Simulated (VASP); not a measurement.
# KScSe3 (Pm-3m) in VASP: further runs

The runs below take KScSe3 through single point, with PBEsol.

Program: VASP 6.6.1. These are calculated values, not measurements. Logs are shortened: lines on timing, memory, paths and dates and some standing lists are left out, and cuts for length are marked.

## 1. The cell of the first run

It takes space group Pm-3m (No. 221, cubic). Conventional cell: a = 5.167 Å, b = 5.167 Å, c = 5.167 Å, α = 90.00°, β = 90.00°, γ = 90.00°. Within 4.8 Å of K (site symmetry m-3m) lie 12 Se at 3.65 Å and 8 Sc at 4.48 Å. Within 3.4 Å of Sc (site symmetry m-3m) lie 6 Se at 2.58 Å. Within 3.4 Å of Se (site symmetry 4/mmm) lie 2 Sc at 2.58 Å.

## 2. Single point, PBEsol

INCAR reads:

```
ALGO     = Normal         # electronic algorithm
EDIFF    = 1E-6           # SCF threshold, eV
ENCUT    = 500            # plane-wave cutoff, eV
GGA      = PS             # functional
GGA_COMPAT= F            
ISIF     = 2              # what is computed and relaxed
ISMEAR   = 1              # smearing method
LASPH    = T              # aspherical terms in the spheres
LCHARG   = F              # write CHGCAR
LREAL    = F              # projectors in reciprocal space
LWAVE    = F              # write WAVECAR
NBANDS   = 27             # bands
NELM     = 120            # most SCF steps
PREC     = Accurate       # precision mode
SIGMA    = 0.02           # smearing width, eV
```

KPOINTS reads:

```
k-points
0
Gamma
  5 5 5
```

POSCAR reads:

```
KScSe3
1.0
    5.1674177250      0.0000000000      0.0000000000
    0.0000000000      5.1674177250      0.0000000000
    0.0000000000      0.0000000000      5.1674177250
K Sc Se
1 1 3
Direct
    0.0000000000      0.0000000000      0.0000000000
    0.5000000000      0.5000000000      0.5000000000
    0.5000000000      0.5000000000      0.0000000000
    0.0000000000      0.5000000000      0.5000000000
    0.5000000000      0.0000000000      0.5000000000
```

Potentials or basis: VASP PAW PBE potentials, release 64 (K_sv, Sc_sv, Se).

Launch:

```console
> cat potpaw_PBE.64/K_sv/POTCAR potpaw_PBE.64/Sc_sv/POTCAR potpaw_PBE.64/Se/POTCAR > POTCAR
> mpirun -np 1 vasp_std > vasp.out
```

OUTCAR:

```text
EDIFF = 1E-6
   ENCUT = 500
   GGA = PS
   ISIF = 2
   ISMEAR = 1
   LASPH = T
   LREAL = F
   NELM = 120
   PREC = Accurate

 ion  position               nearest neighbor table
   1  0.000  0.000  0.000-
   2  0.500  0.500  0.500-   3 2.58   4 2.58   5 2.58   3 2.58   5 2.58   4 2.58
   3  0.500  0.500  0.000-   2 2.58   2 2.58
   4  0.000  0.500  0.500-   2 2.58   2 2.58
   5  0.500  0.000  0.500-   2 2.58   2 2.58

  LATTYP: Found a simple cubic cell.
 ALAT       =     5.1674177250

  Lattice vectors:

 A1 = (   5.1674177250,   0.0000000000,   0.0000000000)
 A2 = (   0.0000000000,   5.1674177250,   0.0000000000)
 A3 = (   0.0000000000,   0.0000000000,   5.1674177250)

Analysis of symmetry for initial positions (statically):
=====================================================================
 Subroutine PRICEL returns:
 Original cell was already a primitive cell.

 Routine SETGRP: Setting up the symmetry group for a
 simple cubic supercell.

 Subroutine GETGRP returns: Found 48 space group operations
 (whereof 48 operations were pure point group operations)
 out of a pool of 48 trial point group operations.

The static configuration has the point symmetry O_h .

Analysis of symmetry for dynamics (positions and initial velocities):
=====================================================================
 Subroutine PRICEL returns:
 Original cell was already a primitive cell.

 Routine SETGRP: Setting up the symmetry group for a
 simple cubic supercell.

 Subroutine GETGRP returns: Found 48 space group operations
 (whereof 48 operations were pure point group operations)
 out of a pool of 48 trial point group operations.

The dynamic configuration has the point symmetry O_h .

 Subroutine INISYM returns: Found 48 space group operations
 (whereof 48 operations are pure point group operations),
 and found     1 'primitive' translations

----------------------------------------------------------------------------------------

                                     Primitive cell

  volume of cell :     137.9815

  direct lattice vectors                    reciprocal lattice vectors
     5.167417725  0.000000000  0.000000000     0.193520256  0.000000000  0.000000000
     0.000000000  5.167417725  0.000000000     0.000000000  0.193520256  0.000000000
     0.000000000  0.000000000  5.167417725     0.000000000  0.000000000  0.193520256

  length of vectors
     5.167417725  5.167417725  5.167417725     0.193520256  0.193520256  0.193520256

  position of ions in fractional coordinates (direct lattice)
     0.000000000  0.000000000  0.000000000
     0.500000000  0.500000000  0.500000000
     0.500000000  0.500000000  0.000000000
     0.000000000  0.500000000  0.500000000
     0.500000000  0.000000000  0.500000000

  ion indices of the primitive-cell ions
   primitive index   ion index
                 1           1
                 2           2
                 3           3
                 4           4
                 5           5

----------------------------------------------------------------------------------------

 KPOINTS: k-points

Automatic generation of k-mesh.
 Grid dimensions read from file:
 generate k-points for:    5    5    5

 Generating k-lattice:

  Cartesian coordinates                     Fractional coordinates (reciprocal lattice)
     0.038704051  0.000000000  0.000000000     0.200000000  0.000000000  0.000000000
     0.000000000  0.038704051  0.000000000     0.000000000  0.200000000  0.000000000
     0.000000000  0.000000000  0.038704051     0.000000000  0.000000000  0.200000000

  Length of vectors
     0.038704051  0.038704051  0.038704051

  Shift w.r.t. Gamma in fractional coordinates (k-lattice)
     0.000000000  0.000000000  0.000000000

 Subroutine IBZKPT returns following result:
 ===========================================

 Found     10 irreducible k-points:

 Following reciprocal coordinates:
            Coordinates               Weight
  0.000000  0.000000  0.000000      1.000000
  0.200000  0.000000  0.000000      6.000000
  0.400000  0.000000  0.000000      6.000000
  0.200000  0.200000  0.000000     12.000000
  0.400000  0.200000  0.000000     24.000000
  0.400000  0.400000  0.000000     12.000000
  0.200000  0.200000  0.200000      8.000000
  0.400000  0.200000  0.200000     24.000000
  0.400000  0.400000  0.200000     24.000000
  0.400000  0.400000  0.400000      8.000000
   k-points           NKPTS =     10   k-points in BZ     NKDIM =     10   number of bands    NBANDS=     27
   number of dos      NEDOS =    301   number of ions     NIONS =      5
   total plane-waves  NPLWV =  64000
   dimension x,y,z NGX =    40 NGY =   40 NGZ =   40
   dimension x,y,z NGXF=    80 NGYF=   80 NGZF=   80
   ions per type =               1   1   3
   NGX,Y,Z   is equivalent  to a cutoff of  12.87, 12.87, 12.87 a.u.
   NGXF,Y,Z  is equivalent  to a cutoff of  25.74, 25.74, 25.74 a.u.
 SYSTEM =  unknown system
   PREC   = accura    normal or accurate (medium, high low for compatibility)
   ISTART =      0    job   : 0-new  1-cont  2-samecut
   ICHARG =      2    charge: 1-file 2-atom 10-const
   ISPIN  =      1    spin polarized calculation?
   LNONCOLLINEAR =      F non collinear calculations
   LSORBIT =      F    spin-orbit coupling
   LASPH  =      T    aspherical Exc in radial PAW
   ENCUT  =  500.0 eV  36.75 Ry    6.06 a.u.   9.42  9.42  9.42*2*pi/ulx,y,z
   NELM   =    120;   NELMIN=  2; NELMDL= -5     # of ELM steps
   EDIFF  = 0.1E-05   stopping-criterion for ELM
   LREAL  =      F    real-space projection
   EDIFFG = 0.1E-04   stopping-criterion for IOM
   NSW    =      0    number of steps for IOM
   IBRION =     -1    ionic relax: 0-MD 1-quasi-New 2-CG
   NFREE  =      0    steps in history (QN), initial steepest desc. (CG)
   ISIF   =      2    stress and relaxation
   ISYM   =      2    0-nonsym 1-usesym 2-fastsym
   POTIM  = 0.5000    time-step for ionic-motion
   TEBEG  =    0.0;   TEEND  =   0.0 temperature during run
   PSTRESS=    0.0 pullay stress
   NELECT =      38.0000    total number of electrons
   NUPDOWN=      -1.0000    fix difference up-down
   EMIN   =  10.00;   EMAX   =-10.00  energy-range for DOS
   EFERMI =   0.00;   METHOD = LEGACY
   ISMEAR =     1;   SIGMA  =   0.02  broadening in eV -4-tet -1-fermi 0-gaus
   EFERMI_NEDOS =   21; number of points for ismear=-14 and -15
   IALGO  =     38    algorithm
   IMIX   =      4    mixing-type and parameters
     AMIX     =   0.40;   BMIX     =  1.00
     AMIX_MAG =   1.60;   BMIX_MAG =  1.00
  volume/ion in A,a.u.               =      27.60       186.23
  Fermi-wavevector in a.u.,A,eV,Ry     =   1.065113  2.012772 15.435351  1.134466
  Thomas-Fermi vector in A             =   2.200654
   LORBIT       =      0    0 simple, 1 ext, 2 COOP (PROOUT), +10 PAW based schemes
   GGA     = PS    functional components
   LHFCALC =     F    Hartree Fock is set to
   AEXX    =    0.0000 exact exchange contribution
   IVDW    =     0    specifies the selected vdW correction
   LEPSILON=     F    determine dielectric tensor
   LRPA    =     F    only Hartree local field effects (RPA)
 non-spin polarized calculation
 Methfessel and Paxton  Order N= 1 SIGMA  =   0.02
  energy-cutoff  :      500.00
  volume of cell :      137.98
 maximum number of plane-waves:      3524
 NGX is ok and might be reduce to    40
   NGX = 19   NGY = 19   NGZ = 19

 number of electron      38.0000002 magnetization

 Free energy of the ion-electron system (eV)
  ---------------------------------------------------
  ext. energy  EPLUGINS =         0.00000000
  ---------------------------------------------------
  free energy    TOTEN  =       -24.24143547 eV

  energy without entropy =      -24.24060280  energy(sigma->0) =      -24.24115791

 E-fermi :   1.2979     XC(G=0):  -8.9273

 val. band max:        1.2948383355   @ k =   0.2000   0.2000   0.2000
 cond. band min:       1.3019817472   @ k =   0.2000   0.2000   0.0000
 fundamental gap:      0.0071434116
 Fermi energy:         1.2979407227

 k-point     1 :       0.0000    0.0000    0.0000
  band No.  band energies     occupation
      1     -47.0553      2.00000
      2     -27.7195      2.00000
      3     -25.8343      2.00000
      4     -25.8343      2.00000
      5     -25.8343      2.00000
      6     -11.2786      2.00000
[... 19 lines left out ...]
     26       5.0890      0.00000
     27       6.4795      0.00000

 k-point     2 :       0.2000    0.0000    0.0000
  band No.  band energies     occupation
      1     -47.0553      2.00000
      2     -27.7194      2.00000
      3     -25.8367      2.00000
      4     -25.8342      2.00000
      5     -25.8342      2.00000
      6     -11.3777      2.00000
[... 19 lines left out ...]
     26       5.6545      0.00000
     27       6.7943      0.00000

 k-point     3 :       0.4000    0.0000    0.0000
  band No.  band energies     occupation
      1     -47.0553      2.00000
      2     -27.7192      2.00000
      3     -25.8406      2.00000
      4     -25.8340      2.00000
      5     -25.8340      2.00000
      6     -11.4535      2.00000
[... 19 lines left out ...]
     26       6.7560      0.00000
     27       7.4129      0.00000

 k-point     4 :       0.2000    0.2000    0.0000
  band No.  band energies     occupation
      1     -47.0553      2.00000
      2     -27.7192      2.00000
      3     -25.8366      2.00000
      4     -25.8366      2.00000
      5     -25.8341      2.00000
      6     -11.3828      2.00000
[... 19 lines left out ...]
     26       6.1385      0.00000
     27       7.3063      0.00000
[... 96 lines left out ...]
      4     -25.8363      2.00000
      5     -25.8363      2.00000
      6     -11.3861      2.00000
[... 19 lines left out ...]
     26       7.1109      0.00000
     27       7.8936      0.00000

 k-point     9 :       0.4000    0.4000    0.2000
  band No.  band energies     occupation
      1     -47.0554      2.00000
      2     -27.7186      2.00000
      3     -25.8402      2.00000
      4     -25.8402      2.00000
      5     -25.8361      2.00000
      6     -11.3418      2.00000
[... 19 lines left out ...]
     26       7.7456      0.00000
     27       8.2161      0.00000

 k-point    10 :       0.4000    0.4000    0.4000
  band No.  band energies     occupation
      1     -47.0554      2.00000
      2     -27.7184      2.00000
      3     -25.8400      2.00000
      4     -25.8400      2.00000
      5     -25.8400      2.00000
      6     -11.3121      2.00000
[... 19 lines left out ...]
     26       7.4279      0.00000
     27       7.6025      0.00000

------------------------ aborting loop because EDIFF is reached ----------------------------------------

  FORCE on cell =-STRESS in cart. coord.  units (eV):
  Direction    XX          YY          ZZ          XY          YZ          ZX
  --------------------------------------------------------------------------------------
  -------------------------------------------------------------------------------------
  Total        0.1370675      0.1370675      0.1370675      0.0000000      0.0000000     -0.0000000
  in kB        1.5915645      1.5915645      1.5915645      0.0000000      0.0000000     -0.0000000
  external PRESSURE =       1.5915645 kB  Pullay stress =       0.0000000 kB

 VOLUME and BASIS-vectors are now :
 -----------------------------------------------------------------------------
  energy-cutoff  :      500.00
  volume of cell :      137.98
      direct lattice vectors                 reciprocal lattice vectors
     5.167417725  0.000000000  0.000000000     0.193520256  0.000000000  0.000000000
     0.000000000  5.167417725  0.000000000     0.000000000  0.193520256  0.000000000
     0.000000000  0.000000000  5.167417725     0.000000000  0.000000000  0.193520256

 POSITION                                       TOTAL-FORCE (eV/Angst)
 -----------------------------------------------------------------------------------
      0.00000      0.00000      0.00000         0.000000      0.000000      0.000000
      2.58371      2.58371      2.58371         0.000000      0.000000      0.000000
      2.58371      2.58371      0.00000         0.000000      0.000000      0.000000
      0.00000      2.58371      2.58371         0.000000      0.000000      0.000000
      2.58371      0.00000      2.58371         0.000000      0.000000      0.000000
 -----------------------------------------------------------------------------------
    total drift:                                0.000000      0.000000     -0.000000

  FREE ENERGIE OF THE ION-ELECTRON SYSTEM (eV)
  ---------------------------------------------------
  free  energy   TOTEN  =       -24.2414354668 eV

  energy  without entropy=      -24.2406028047  energy(sigma->0) =      -24.24115791
```

Run time: 28 s. Hardware: 1 thread of AMD EPYC 7R13 (Zen 3), shared host; peak memory 0.23 GiB.

Results:

- Free energy: -24.2414 eV
- Pressure: 0.2 GPa
- Band gap on the k mesh: zero (band 19 reaches 1.90 eV, above the bottom of band 20 at 1.24 eV)

Caveat: the PAW data sets were made with another functional, which shifts forces and pressure a little.

## 3. Single point, PBEsol

This run uses another cell than the first one, of 27.32 Å³/atom, 0.990 times its volume.

INCAR reads:

```
SYSTEM = KScSe3
PREC = Accurate ; ENCUT = 500
EDIFF = 1E-6 ; ISMEAR = 1
SIGMA = 0.02 ; LREAL = .False.
LASPH = .True. ; NELM = 120
ALGO = Normal ; ISIF = 2
LWAVE = .False. ; LCHARG = .False.
GGA = PS ; NBANDS = 27
GGA_COMPAT = .False.
```

KPOINTS reads:

```
regular mesh
0
Gamma
  5 5 5
  0 0 0
```

Edit POSCAR of step 2 so:

```diff
@@ -2,5 +2,5 @@
 1.0
-    5.1674177250      0.0000000000      0.0000000000
-    0.0000000000      5.1674177250      0.0000000000
-    0.0000000000      0.0000000000      5.1674177250
+    5.1501352624      0.0000000000      0.0000000000
+    0.0000000000      5.1501352624      0.0000000000
+    0.0000000000      0.0000000000      5.1501352624
 K Sc Se
```

Potentials or basis: VASP PAW PBE potentials, release 64 (K_sv, Sc_sv, Se).

Launch:

```console
> cat potpaw_PBE.64/K_sv/POTCAR potpaw_PBE.64/Sc_sv/POTCAR potpaw_PBE.64/Se/POTCAR > POTCAR
> mpirun -np 1 vasp_std > vasp.out
```

Wall time 27 s (1 thread of AMD EPYC 7R13 (Zen 3), shared host); peak memory 0.22 GiB.

Results (log left out):

| Quantity | Value |
| --- | --- |
| Free energy | -24.2378 eV |
| Pressure | 0.6 GPa |
| Band gap on the k mesh | zero (band 19 reaches 1.97 eV, above the bottom of band 20 at 1.31 eV) |

Levels at points of the mesh, in eV from the Fermi level:
| k point | band 16 | band 17 | band 18 | band 19 | band 20 | band 21 | band 22 | band 23 |
| --- | --- | --- | --- | --- | --- | --- | --- | --- |
| (0.00, 0.00, 0.00) | -0.39 | -0.39 | 0.43 | 0.43 | 0.43 | 1.98 | 1.98 | 1.98 |

Caveat: the PAW data sets were made with another functional, which shifts forces and pressure a little.

(Continued in part 2 of 2.)
